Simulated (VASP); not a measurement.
A 59-atom supercell of SrTiO3 (cubic perovskite) holds Ti vacancy in charge state +1. It is relaxed twice, with the total moment held at 1 and at 3 μB. Level of theory: PBE GGA, VASP's PBE PAW potentials (set 64) (plane waves; VASP 6.6.1). Run with PREC = Normal, LREAL = Auto, ISYM = 0, NELECT = 379.0, EDIFF = 1E-5, 400 eV cut-off, 1×1×1 Γ-centred mesh, Gaussian smearing of 0.050 eV, potentials Sr_sv Ti O.

The cell is charged, with a uniform compensating background. The supercell is sampled at Γ alone, which is coarse: total energies, pressure and levels can be off, energies of defects by several tenths of an eV.

Problem. The run with 1 μB ends 0.03 eV below the run with 3 μB. Do these two runs settle which spin state lies lower?

Solution. No. The difference of 0.03 eV is far less than the error from sampling at Γ alone, and the two runs relaxed to different geometries. The two states are level as far as this calculation can tell. In the run with 3 μB, some oxygen moments point against the rest, so it is not a state with all hole spins parallel.

The cell is a supercell with a defect, built from SrTiO3 (cubic perovskite, the ideal cubic form; the compound is cubic at room temperature and distorts at low temperature).
